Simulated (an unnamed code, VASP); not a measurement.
# PtSeS in two plane-wave programs, part 2 of 3

One calculation is typed for both programs; each brings its own data sets. How far apart do they land? The cell is taken from a series of runs on this material, whose earlier steps may have relaxed, scaled, displaced or heated it; both programs get it as it stands.

VASP 6.6.1 and the unnamed code.

So far: Set-up; the unnamed code: zone-centre phonons, PBEsol, pair 1.

### Step 3. VASP: zone-centre phonons, PBEsol, pair 1

Level of this step: PBEsol; plane waves and PAW (Pt, S, Se) (VASP).

The same cell, functional and mesh now go to VASP, with its own data sets.

Lines of VASP's logs that name or quote its potential files are left out.

File INCAR:

```
SYSTEM = PtSeS
PREC = Accurate
ENCUT = 500
EDIFF = 1E-08
NELM = 120
ISMEAR = 0
SIGMA = 0.01
LREAL = .FALSE.
ALGO = Normal
GGA = PS
NBANDS = 17
LASPH = .TRUE.
LORBIT = 11
LWAVE = .FALSE.
LCHARG = .FALSE.
ISIF = 2
IBRION = 8
GGA_COMPAT = .FALSE.
EFERMI = MIDGAP
NELMDL = -8
KPAR = 2
```

File POSCAR:

```
PtSeS
1.0
    3.6159816608      0.0000000000      0.0000000000
   -1.8079908304      3.1315319779      0.0000000000
    0.0000000000      0.0000000000     30.0000000000
Pt S Se
1 1 1
Direct
    0.0000000000      0.0000000000      0.3337077717
    0.3333333333      0.6666666667      0.3734375120
    0.6666666667      0.3333333333      0.2895213830
```

File KPOINTS:

```
Automatic mesh
0
Gamma
9 9 1
0 0 0
```

The projector-augmented-wave data sets are Pt, S and Se (PBE family, release 64).

Command:

```console
$ mpirun -np 2 vasp_std
```

Numbers of over 12 decimals in the logs are rounded to 6 here.

What it wrote:

```text
[banner, memory and clock lines left out]
running    2 mpi-ranks, on    1 nodes
 distrk:  each k-point on    1 cores,    2 groups
 distr:  one band on    1 cores,    1 groups

 POSCAR found type information on POSCAR PtS Se
 POSCAR found :  3 types and       3 ions
|                                                                             |
|               ----> ADVICE to this user running VASP <----                  |
|                                                                             |
|     You enforced a specific xc type in the INCAR file but a different       |
|     [... a line on the potential file left out ...]
|     I HOPE YOU KNOW WHAT YOU ARE DOING!                                     |
|                                                                             |

 LDA part: xc-table for (Slater+PW92), standard interpolation
 POSCAR, INCAR and KPOINTS ok, starting setup
 FFT: planning ... GRIDC
 FFT: planning ... GRID_SOFT
 FFT: planning ... GRID
 WAVECAR not read
 entering main loop
       N       E                     dE             d eps       ncg     rms          rms(c)
DAV:   1     0.173824716358E+03    0.17382E+03   -0.67165E+03   408   0.876E+02
DAV:   2     0.429350506967E+01   -0.16953E+03   -0.15888E+03   655   0.166E+02
DAV:   3    -0.169846055991E+02   -0.21278E+02   -0.20561E+02   561   0.712E+01
DAV:   4    -0.174635207419E+02   -0.47892E+00   -0.47776E+00   524   0.118E+01
DAV:   5    -0.174741321363E+02   -0.10611E-01   -0.10593E-01   606   0.168E+00
DAV:   6    -0.174744199494E+02   -0.28781E-03   -0.28780E-03   572   0.286E-01
DAV:   7    -0.174744340963E+02   -0.14147E-04   -0.14147E-04   623   0.567E-02
DAV:   8    -0.174744348482E+02   -0.75189E-06   -0.75193E-06   580   0.108E-02    0.156E+01
DAV:   9    -0.165353192400E+02    0.93912E+00   -0.61064E+00   506   0.229E+01    0.875E+00
DAV:  10    -0.163951909394E+02    0.14013E+00   -0.18010E+00   457   0.133E+01    0.382E+00
DAV:  11    -0.163103795038E+02    0.84811E-01   -0.18536E-01   530   0.447E+00    0.862E-01
DAV:  12    -0.163072542447E+02    0.31253E-02   -0.38293E-02   606   0.154E+00    0.229E-01
DAV:  13    -0.163073462636E+02   -0.92019E-04   -0.28943E-03   520   0.407E-01    0.157E-01
DAV:  14    -0.163074135077E+02   -0.67244E-04   -0.43500E-04   576   0.113E-01    0.731E-02
[...]
DAV:  25    -0.163074917792E+02   -0.98550E-06   -0.16166E-08   424   0.439E-04    0.197E-04
DAV:  26    -0.163074923224E+02   -0.54326E-06   -0.41259E-09   473   0.203E-04    0.533E-05
DAV:  27    -0.163074925814E+02   -0.25896E-06   -0.30260E-09   441   0.150E-04    0.886E-05
DAV:  28    -0.163074926955E+02   -0.11416E-06   -0.57355E-10   451   0.111E-04    0.520E-05
DAV:  29    -0.163074927658E+02   -0.70269E-07   -0.20635E-10   408   0.639E-05    0.419E-05
DAV:  30    -0.163074927812E+02   -0.15383E-07    0.33099E-10   435   0.403E-05    0.935E-06
DAV:  31    -0.163074927967E+02   -0.15503E-07    0.37490E-10   407   0.249E-05    0.953E-06
DAV:  32    -0.163074928002E+02   -0.35034E-08    0.42655E-10   450   0.102E-05
   1 F= -.16307493E+02 E0= -.16307493E+02  d E =0.000000E+00
 Linear response reoptimize wavefunctions to high precision
DAV:   1    -0.163074928040E+02   -0.37489E-08    0.42250E-10   407   0.119E-05
DAV:   2    -0.163074928039E+02    0.95497E-10    0.42779E-10   460   0.242E-06
 Linear response DOF=           6
 Linear response progress:
  Degree of freedom:   1/  6
       N       E                     dE             d eps       ncg     rms          rms(c)
RMM:   1    -0.252752498025E+00   -0.25275E+00   -0.25155E-01  2547   0.336E+00
RMM:   2    -0.244462423760E+00    0.82901E-02   -0.81752E-03  2157   0.546E-01    0.230E-01
RMM:   3    -0.244154315249E+00    0.30811E-03   -0.56973E-04  2145   0.142E-01    0.138E-01
RMM:   4    -0.244666638042E+00   -0.51232E-03   -0.94367E-04  2252   0.166E-01    0.257E-02
RMM:   5    -0.244631372568E+00    0.35265E-04   -0.71978E-05  2264   0.532E-02    0.101E-02
[...]
RMM:   9    -0.244621839734E+00    0.12843E-05   -0.73184E-08  2537   0.552E-04    0.937E-05
RMM:  10    -0.244622225333E+00   -0.38560E-06   -0.59643E-08  2549   0.156E-04    0.473E-05
RMM:  11    -0.244622505689E+00   -0.28036E-06   -0.62738E-08  2623   0.620E-05    0.306E-05
RMM:  12    -0.244622838974E+00   -0.33328E-06   -0.22244E-08  2513   0.777E-05    0.353E-06
RMM:  13    -0.244622871123E+00   -0.32149E-07   -0.30178E-09  2660   0.416E-05    0.408E-06
RMM:  14    -0.244622856597E+00    0.14526E-07   -0.20539E-08  2547   0.323E-05    0.283E-06
RMM:  15    -0.244622839443E+00    0.17154E-07   -0.58539E-09  2569   0.324E-05    0.566E-07
RMM:  16    -0.244622838986E+00    0.45710E-09   -0.21700E-08  2443   0.310E-05    0.330E-07
 first order change of Fermi-energy  -0.39519E-03
 force on displaced ion       1 direction 1 : -17.074  -0.001  -0.000
 Linear response progress:
  Degree of freedom:   2/  6
       N       E                     dE             d eps       ncg     rms          rms(c)
RMM:   1    -0.295801657284E+00   -0.29580E+00   -0.25640E-01   772   0.338E+00
RMM:   2    -0.287487990345E+00    0.83137E-02   -0.86197E-03   651   0.585E-01    0.250E-01
RMM:   3    -0.287070158530E+00    0.41783E-03   -0.10395E-03   706   0.180E-01    0.140E-01
RMM:   4    -0.287424327427E+00   -0.35417E-03   -0.70778E-04   722   0.143E-01    0.530E-02
[...]
RMM:   6    -0.977092501571E-01    0.17135E-04   -0.63530E-07  2474   0.308E-03    0.115E-03
RMM:   7    -0.977156046953E-01   -0.63545E-05   -0.28573E-07  2482   0.111E-03    0.251E-04
RMM:   8    -0.977158555718E-01   -0.25088E-06    0.96802E-08  2573   0.300E-04    0.826E-05
RMM:   9    -0.977157080719E-01    0.14750E-06    0.75662E-08  2548   0.115E-04    0.413E-05
RMM:  10    -0.977156846586E-01    0.23413E-07    0.43385E-08  2496   0.101E-04    0.101E-05
RMM:  11    -0.977157724980E-01   -0.87839E-07   -0.69429E-08  2670   0.520E-05    0.608E-06
RMM:  12    -0.977158079742E-01   -0.35476E-07    0.80862E-08  2473   0.470E-05    0.209E-06
RMM:  13    -0.977158156034E-01   -0.76292E-08    0.10499E-08  2562   0.429E-05    0.787E-07
 first order change of Fermi-energy   0.26841E-03
 force on displaced ion       2 direction 1 :  -8.753  -0.000   0.001
 Linear response progress:
  Degree of freedom:   4/  6
       N       E                     dE             d eps       ncg     rms          rms(c)
RMM:   1    -0.142882370146E+00   -0.14288E+00    0.44525E-04   941   0.192E+00
RMM:   2    -0.139782190466E+00    0.31002E-02   -0.26426E-03   683   0.314E-01    0.241E-01
RMM:   3    -0.139551390581E+00    0.23080E-03   -0.27156E-04   712   0.839E-02    0.145E-01
RMM:   4    -0.139478177804E+00    0.73213E-04   -0.13830E-04   720   0.695E-02    0.285E-02
RMM:   5    -0.139500058581E+00   -0.21881E-04   -0.39244E-05   731   0.357E-02    0.949E-03
RMM:   6    -0.139518624826E+00   -0.18566E-04   -0.11709E-06   730   0.574E-03    0.397E-03
RMM:   7    -0.139529044817E+00   -0.10420E-04   -0.62849E-07   738   0.349E-03    0.121E-03
RMM:   8    -0.139529737525E+00   -0.69271E-06   -0.43924E-08   739   0.111E-03    0.519E-04
RMM:   9    -0.139529172654E+00    0.56487E-06   -0.50235E-08   723   0.860E-04    0.280E-04
RMM:  10    -0.139531561653E+00   -0.23890E-05   -0.72342E-08   745   0.335E-04    0.153E-04
RMM:  11    -0.139535200646E+00   -0.36390E-05   -0.30408E-07   745   0.452E-04    0.717E-05
RMM:  12    -0.139535980777E+00   -0.78013E-06   -0.67333E-07   768   0.264E-04    0.458E-05
RMM:  13    -0.139536581664E+00   -0.60089E-06   -0.15932E-06   757   0.170E-04    0.256E-05
RMM:  14    -0.139536788975E+00   -0.20731E-06   -0.10378E-06   795   0.154E-04    0.139E-05
RMM:  15    -0.139536826412E+00   -0.37437E-07   -0.44174E-07   786   0.858E-05    0.832E-06
RMM:  16    -0.139536828946E+00   -0.25338E-08   -0.15329E-07   801   0.830E-05    0.455E-06
RMM:  17    -0.139536847380E+00   -0.18434E-07   -0.36253E-07   760   0.505E-05    0.248E-06
RMM:  18    -0.139536865911E+00   -0.18531E-07   -0.81160E-08   779   0.560E-05    0.184E-06
RMM:  19    -0.139536867644E+00   -0.17334E-08   -0.18078E-07   740   0.452E-05    0.101E-06
RMM:  20    -0.139536870976E+00   -0.33321E-08   -0.14200E-07   758   0.469E-05    0.539E-07
RMM:  21    -0.139536874508E+00   -0.35313E-08   -0.15220E-07   749   0.443E-05    0.357E-07
RMM:  22    -0.139536874527E+00   -0.19051E-10   -0.12107E-07   756   0.442E-05    0.268E-07
RMM:  23    -0.139536874894E+00   -0.36757E-09   -0.13797E-07   695   0.437E-05    0.870E-08
 first order change of Fermi-energy  -0.10473E+01
 force on displaced ion       2 direction 3 :   0.000   0.000 -10.672
 Linear response progress:
  Degree of freedom:   5/  6
       N       E                     dE             d eps       ncg     rms          rms(c)
RMM:   1    -0.748532683359E-01   -0.74853E-01    0.55327E-02  3399   0.149E+00
RMM:   2    -0.741660156651E-01    0.68725E-03   -0.25579E-03  2237   0.249E-01    0.113E-01
RMM:   3    -0.741626658521E-01    0.33498E-05   -0.10914E-04  2295   0.545E-02    0.643E-02
RMM:   4    -0.742109584278E-01   -0.48293E-04   -0.42219E-05  2421   0.351E-02    0.598E-03
RMM:   5    -0.741976920826E-01    0.13266E-04   -0.22987E-06  2505   0.621E-03    0.232E-03
RMM:   6    -0.741891914356E-01    0.85006E-05   -0.16159E-08  2513   0.235E-03    0.389E-04
RMM:   7    -0.741905385955E-01   -0.13472E-05    0.35210E-08  2535   0.690E-04    0.137E-04
RMM:   8    -0.741908391863E-01   -0.30059E-06   -0.12969E-09  2585   0.226E-04    0.647E-05
RMM:   9    -0.741908140600E-01    0.25126E-07   -0.12284E-08  2547   0.886E-05    0.343E-05
RMM:  10    -0.741907839194E-01    0.30141E-07    0.40775E-10  2465   0.766E-05    0.771E-06
RMM:  11    -0.741907962419E-01   -0.12323E-07   -0.36364E-08  2633   0.365E-05    0.409E-06
RMM:  12    -0.741908080174E-01   -0.11775E-07   -0.39994E-08  2577   0.278E-05    0.207E-06
RMM:  13    -0.741908168201E-01   -0.88028E-08   -0.24735E-08  2510   0.264E-05    0.659E-07
 first order change of Fermi-energy   0.23447E-03
 force on displaced ion       3 direction 1 :  -9.581  -0.000  -0.001
 Linear response progress:
  Degree of freedom:   6/  6
       N       E                     dE             d eps       ncg     rms          rms(c)
RMM:   1    -0.118108709851E+00   -0.11811E+00    0.53265E-02   930   0.144E+00
RMM:   2    -0.117372359205E+00    0.73635E-03   -0.21158E-03   655   0.251E-01    0.181E-01
RMM:   3    -0.117162250708E+00    0.21011E-03   -0.18991E-04   736   0.672E-02    0.113E-01
RMM:   4    -0.117098670278E+00    0.63580E-04   -0.15644E-04   743   0.592E-02    0.356E-02
RMM:   5    -0.117076036313E+00    0.22634E-04   -0.44458E-05   734   0.289E-02    0.107E-02
RMM:   6    -0.117094968598E+00   -0.18932E-04   -0.25862E-06   731   0.924E-03    0.426E-03
RMM:   7    -0.117099962382E+00   -0.49938E-05   -0.32356E-07   741   0.311E-03    0.122E-03
RMM:   8    -0.117102780374E+00   -0.28180E-05   -0.45591E-08   736   0.111E-03    0.650E-04
RMM:   9    -0.117104545220E+00   -0.17648E-05   -0.49871E-08   736   0.107E-03    0.339E-04
RMM:  10    -0.117107881190E+00   -0.33360E-05   -0.11508E-08   725   0.490E-04    0.203E-04
RMM:  11    -0.117112620570E+00   -0.47394E-05   -0.25512E-08   755   0.706E-04    0.126E-04
RMM:  12    -0.117113479935E+00   -0.85937E-06   -0.44455E-07   782   0.318E-04    0.609E-05
RMM:  13    -0.117113940802E+00   -0.46087E-06   -0.26321E-07   770   0.214E-04    0.334E-05
RMM:  14    -0.117114090023E+00   -0.14922E-06   -0.67031E-07   803   0.209E-04    0.252E-05
RMM:  15    -0.117114117613E+00   -0.27590E-07    0.22493E-08   793   0.101E-04    0.115E-05
RMM:  16    -0.117114170200E+00   -0.52587E-07   -0.29174E-09   797   0.765E-05    0.567E-06
RMM:  17    -0.117114171333E+00   -0.11327E-08   -0.20472E-08   772   0.429E-05    0.382E-06
 first order change of Fermi-energy  -0.33062E+00
 force on displaced ion       3 direction 3 :   0.000  -0.000 -10.933
 Linear response finished
```

OUTCAR, selected parts (step 3):

```text
ion  position               nearest neighbor table
   1  0.000  0.000  0.334-   2 2.40   2 2.40   2 2.40   3 2.47   3 2.47   3 2.47
   2  0.333  0.667  0.373-   1 2.40   1 2.40   1 2.40
   3  0.667  0.333  0.290-   1 2.47   1 2.47   1 2.47

  LATTYP: Found a hexagonal cell.
 ALAT       =     3.6159816608
 C/A-ratio  =     8.2965022542

 Subroutine GETGRP returns: Found  6 space group operations
 (whereof  6 operations were pure point group operations)

The static configuration has the point symmetry C_3v.

 Found     12 irreducible k-points:

   k-points           NKPTS =     12   k-points in BZ     NKDIM =     12   number of bands    NBANDS=     17

   dimension x,y,z NGX =    28 NGY =   28 NGZ =  224
   dimension x,y,z NGXF=    56 NGYF=   56 NGZF=  448

   ENCUT  =  500.0 eV  36.75 Ry    6.06 a.u.   6.59  6.59 54.70*2*pi/ulx,y,z

   NELECT =      22.0000    total number of electrons

 k-points in reciprocal lattice and weights: Automatic mesh
   0.00000000  0.00000000  0.00000000       0.012
   0.11111111 -0.00000000  0.00000000       0.074
   0.22222222 -0.00000000  0.00000000       0.074
   0.33333333  0.00000000  0.00000000       0.074
   0.44444444 -0.00000000  0.00000000       0.074
   0.11111111  0.11111111  0.00000000       0.074
   0.22222222  0.11111111  0.00000000       0.148
   0.33333333  0.11111111  0.00000000       0.148
   0.44444444  0.11111111  0.00000000       0.074
   0.22222222  0.22222222  0.00000000       0.074
   0.33333333  0.22222222  0.00000000       0.148
   0.33333333  0.33333333  0.00000000       0.025

 average (electrostatic) potential at core
       1 -78.0099       2 -95.2396       3 -61.9325

  Total       -0.0412058     -0.0412058     -0.0268899      0.0000000     -0.0000000      0.0000000
  in kB       -0.1943413     -0.1943413     -0.1268223      0.0000000     -0.0000000      0.0000000
  external PRESSURE =      -0.1718350 kB  Pullay stress =       0.0000000 kB

  energy-cutoff  :      500.00
  volume of cell :      339.71
      direct lattice vectors                 reciprocal lattice vectors
     3.615981661  0.000000000  0.000000000     0.276550075  0.159666260  0.000000000
    -1.807990830  3.131531978  0.000000000     0.000000000  0.319332521  0.000000000
     0.000000000  0.000000000 30.000000000     0.000000000  0.000000000  0.033333333

 POSITION                                       TOTAL-FORCE (eV/Angst)
 -----------------------------------------------------------------------------------
      0.00000      0.00000     10.01123        -0.000000      0.000000      0.024486
     -0.00000      2.08769     11.20313        -0.000000      0.000000     -0.014658
      1.80799      1.04384      8.68564         0.000000     -0.000000     -0.009829
 -----------------------------------------------------------------------------------
    total drift:                               -0.000000     -0.000000     -0.000055

 Eigenvectors and eigenvalues of the dynamical matrix
 ----------------------------------------------------

   1 f  =    9.599426 THz    60.314975 2PiTHz  320.202397 cm-1    39.700020 meV
             X         Y         Z           dx          dy          dz
      0.000000  0.000000 10.011233    -0.000000    0.000000    0.358756
     -0.000000  2.087688 11.203125    -0.000000   -0.000000   -0.932929
      1.807991  1.043844  8.685641     0.000000   -0.000000    0.030609

   2 f  =    8.849021 THz    55.600038 2PiTHz  295.171562 cm-1    36.596593 meV
             X         Y         Z           dx          dy          dz
      0.000000  0.000000 10.011233    -0.000002    0.426981   -0.000000
     -0.000000  2.087688 11.203125     0.000004   -0.898897    0.000000
      1.807991  1.043844  8.685641     0.000000   -0.098342    0.000000

   3 f  =    8.849021 THz    55.600038 2PiTHz  295.171562 cm-1    36.596593 meV
             X         Y         Z           dx          dy          dz
      0.000000  0.000000 10.011233     0.426981    0.000002    0.000000
     -0.000000  2.087688 11.203125    -0.898897   -0.000004    0.000000
      1.807991  1.043844  8.685641    -0.098342   -0.000000    0.000000

   4 f  =    6.748560 THz    42.402454 2PiTHz  225.107736 cm-1    27.909790 meV
             X         Y         Z           dx          dy          dz
      0.000000  0.000000 10.011233    -0.000000    0.000000    0.483699
     -0.000000  2.087688 11.203125    -0.000000   -0.000000    0.157760
      1.807991  1.043844  8.685641     0.000000    0.000000   -0.860899

   5 f  =    6.281145 THz    39.465598 2PiTHz  209.516445 cm-1    25.976717 meV
             X         Y         Z           dx          dy          dz
      0.000000  0.000000 10.011233    -0.000007    0.424659   -0.000000
     -0.000000  2.087688 11.203125    -0.000005    0.295345    0.000000
      1.807991  1.043844  8.685641     0.000015   -0.855825   -0.000000

   6 f  =    6.281145 THz    39.465598 2PiTHz  209.516445 cm-1    25.976717 meV
             X         Y         Z           dx          dy          dz
      0.000000  0.000000 10.011233     0.424659    0.000007   -0.000000
     -0.000000  2.087688 11.203125     0.295345    0.000005   -0.000000
      1.807991  1.043844  8.685641    -0.855825   -0.000015   -0.000000

   7 f/i=    0.000270 THz     0.001694 2PiTHz    0.008995 cm-1     0.001115 meV
             X         Y         Z           dx          dy          dz
      0.000000  0.000000 10.011233     0.000000    0.000000    0.798329
     -0.000000  2.087688 11.203125     0.000000    0.000000    0.323658
      1.807991  1.043844  8.685641     0.000000    0.000000    0.507854

   8 f/i=    0.000436 THz     0.002737 2PiTHz    0.014532 cm-1     0.001802 meV
             X         Y         Z           dx          dy          dz
      0.000000  0.000000 10.011233     0.331819    0.726119   -0.000000
     -0.000000  2.087688 11.203125     0.134524    0.294378   -0.000000
      1.807991  1.043844  8.685641     0.211072    0.461889   -0.000000

   9 f/i=    0.000436 THz     0.002737 2PiTHz    0.014532 cm-1     0.001802 meV
             X         Y         Z           dx          dy          dz
      0.000000  0.000000 10.011233     0.726119   -0.331819    0.000000
     -0.000000  2.087688 11.203125     0.294378   -0.134524    0.000000
      1.807991  1.043844  8.685641     0.461889   -0.211072    0.000000

 ELASTIC MODULI CONTR FROM IONIC RELAXATION (kBar)
 Direction    XX          YY          ZZ          XY          YZ          ZX
 --------------------------------------------------------------------------------
 XX        -179.1104    -93.6939   -160.2958      0.0000     80.3774     -0.0000
 YY         -93.6939   -179.1104   -160.2958     -0.0000    -80.3774      0.0000
 ZZ        -160.2958   -160.2958   -188.9366     -0.0000      0.0000      0.0000
 XY           0.0000     -0.0000     -0.0000    -42.7083     -0.0000     75.8375
 YZ          80.3774    -80.3774      0.0000     -0.0000   -152.2197      0.0000
 ZX          -0.0000      0.0000      0.0000     75.8375      0.0000   -135.3934
 --------------------------------------------------------------------------------
```

### Step 4. Side by side

Known differences besides the potentials themselves: fixed occupations in the unnamed code, narrow Gaussian smearing in VASP; the unnamed code cuts the interaction across the vacuum, VASP repeats the sheet without a dipole correction; the data sets hold 40 valence electrons in the unnamed code (on its PAW soft_1 files) and 22 in VASP; the cutoff is 420 eV in the unnamed code and 500 eV in VASP; the unnamed code makes its cores anew for this functional, VASP keeps those of its PBE data sets. Total energies have different zeros and are not compared.

Both answers:

```
                  quantity  unnamed  VASP  difference
optical mode 1 to 2 (cm⁻¹)   208.9  209.5     -0.31 %
     optical mode 3 (cm⁻¹)   224.1  225.1     -0.45 %
optical mode 4 to 5 (cm⁻¹)   295.2  295.2     +0.01 %
     optical mode 6 (cm⁻¹)   319.9  320.2     -0.10 %
```

Modes are paired by rising frequency, not by their patterns, so a pair may set unlike modes beside each other; they are those without the splitting of longitudinal modes. Where the cell holds vacuum, a pressure given here is an average over it and none of the material.

(Continued in part 3 of 3.)

[Lines on the potential files, build, host, timing and source positions are cut from VASP's logs without a mark.]

[Logs are printed without paths, hosts, clocks, repeated set-up lines and the standing remarks that a program may print on its own settings, such as how far it seeks lower states.]

[Hosts, paths, dates, database ids (printed as entryN), source tags and the programs' standing remarks are cut or masked in the printed files.]

[VASP runs that did not converge can be left out without a line of their own.]
